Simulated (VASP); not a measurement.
Calculation: PBEsol GGA, VASP's PBE PAW potentials (set 64) (plane waves; VASP).

A VASP calculation is set up with these files.

### INCAR
```
ALGO = Normal
EDIFF = 1E-7
ENCUT = 600
GGA = PS
ISIF = 2
ISMEAR = 1
LASPH = .TRUE.
LCHARG = .FALSE.
LMAXMIX = 4
LREAL = .FALSE.
LWAVE = .FALSE.
NELM = 100
PREC = Accurate
SIGMA = 0.1
SYSTEM = VN
```

KPOINTS:
```
Automatic mesh
0
Gamma
  14 14 14
```

### POSCAR
```
VN
1
    0.0000000000     2.0379495295     2.0379495295
    2.0379495295     0.0000000000     2.0379495295
    2.0379495295     2.0379495295     0.0000000000
V N
1 1
Direct
  0.0000000000   0.0000000000   0.0000000000
  0.5000000000   0.5000000000   0.5000000000
```

POTCAR, in this order: V_sv N (PBE.64 set). Program: vasp_std.

What VASP printed:

### OSZICAR
```
       N       E                     dE             d eps       ncg     rms          rms(c)
DAV:   1     0.157366054307E+03    0.15737E+03   -0.10939E+04  2704   0.175E+03
DAV:   2    -0.173544339219E+02   -0.17472E+03   -0.16928E+03  2894   0.451E+02
DAV:   3    -0.256224384762E+02   -0.82680E+01   -0.80666E+01  3039   0.100E+02
DAV:   4    -0.257503678442E+02   -0.12793E+00   -0.12776E+00  3079   0.116E+01
DAV:   5    -0.257518915275E+02   -0.15237E-02   -0.15236E-02  2990   0.118E+00    0.329E+01
DAV:   6    -0.215833688739E+02    0.41685E+01   -0.30885E+01  3463   0.744E+01    0.938E+00
DAV:   7    -0.207042526314E+02    0.87912E+00   -0.73698E+00  3145   0.356E+01    0.105E+01
DAV:   8    -0.206165741177E+02    0.87679E-01   -0.10207E+00  2863   0.157E+01    0.261E+00
DAV:   9    -0.205612206084E+02    0.55354E-01   -0.14644E-01  3051   0.607E+00    0.368E-01
DAV:  10    -0.205610273033E+02    0.19331E-03   -0.81855E-03  2819   0.111E+00    0.301E-01
DAV:  11    -0.205607826337E+02    0.24467E-03   -0.63693E-04  2784   0.373E-01    0.405E-02
DAV:  12    -0.205607861411E+02   -0.35074E-05   -0.27427E-05  2754   0.573E-02    0.373E-02
DAV:  13    -0.205607833724E+02    0.27687E-05   -0.78535E-06  2794   0.366E-02    0.343E-03
DAV:  14    -0.205607833493E+02    0.23040E-07   -0.15816E-07  1892   0.457E-03
   1 F= -.20560783E+02 E0= -.20560835E+02  d E =0.154831E-03
```

File OUTCAR:
```
------------------------ aborting loop because EDIFF is reached ----------------------------------------
  FORCE on cell =-STRESS in cart. coord.  units (eV):
  Direction    XX          YY          ZZ          XY          YZ          ZX
  --------------------------------------------------------------------------------------
  Total       -0.0178189     -0.0178189     -0.0178189      0.0000000      0.0000000      0.0000000
  in kB       -1.6864819     -1.6864819     -1.6864819      0.0000000      0.0000000      0.0000000
  external PRESSURE =      -1.6864819 kB  Pullay stress =       0.0000000 kB
  volume of cell :       16.93
      direct lattice vectors                 reciprocal lattice vectors
     0.000000000  2.037949530  2.037949530    -0.245344643  0.245344643  0.245344643
     2.037949530  0.000000000  2.037949530     0.245344643 -0.245344643  0.245344643
     2.037949530  2.037949530  0.000000000     0.245344643  0.245344643 -0.245344643
  FREE ENERGIE OF THE ION-ELECTRON SYSTEM (eV)
  ---------------------------------------------------
  free  energy   TOTEN  =       -20.5607833493 eV

  energy  without entropy=      -20.5609381808  energy(sigma->0) =      -20.56083496
```
(Selected blocks of OUTCAR.)

The compound is VN in the rock salt structure, which distorts at low temperature. It was relaxed first. The run is not spin-polarised, so no magnetic state was tried. VASP warned that the highest band is occupied, so more bands are needed.
